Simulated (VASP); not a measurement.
Level of theory: rev-vdW-DF2, VASP's PBE PAW potentials (set 64) (plane waves; VASP).

A VASP calculation is set up with these files.

### INCAR
```
SYSTEM = NbN
PREC = Accurate; ENCUT = 520; LREAL = .FALSE.
LASPH = .TRUE.
EDIFF = 1E-7; NELM = 100; ALGO = Normal
LMAXMIX = 4
ISMEAR = 1; SIGMA = 0.1
GGA = MK; LUSE_VDW = .TRUE.; AGGAC = 0.0
PARAM1 = 0.1234568; PARAM2 = 0.7114; ZAB_VDW = -1.8867
ISIF = 2
LWAVE = .FALSE.; LCHARG = .FALSE.
```

**KPOINTS**
```
Automatic mesh
0
Gamma
14 14 14
0 0 0
```

File POSCAR:
```
NbN
1
    0.0000000000     2.2453089920     2.2453089920
    2.2453089920     0.0000000000     2.2453089920
    2.2453089920     2.2453089920     0.0000000000
Nb N
1 1
Direct
  0.0000000000   0.0000000000   0.0000000000
  0.5000000000   0.5000000000   0.5000000000
```

POTCAR, in this order: Nb_sv N (PBE.64 set). Program: vasp_std.

Q: What will the output report for the number of irreducible k-points (NKPTS), largest plane-wave count, number of space-group operations, FFT grid (NGX, NGY, NGZ)?

A: 
| Property | Result |
|---|---|
| number of irreducible k-points (NKPTS) | 104 |
| largest plane-wave count | 624 |
| number of space-group operations | 48 |
| FFT grid (NGX, NGY, NGZ) | 24 × 24 × 24 |

The compound is NbN in the rock salt structure, the cubic δ form, which competes with hexagonal ones. This cell is one point of a volume scan, at 1.06 of the reference volume. VASP warned that the highest band is occupied, so more bands are needed.
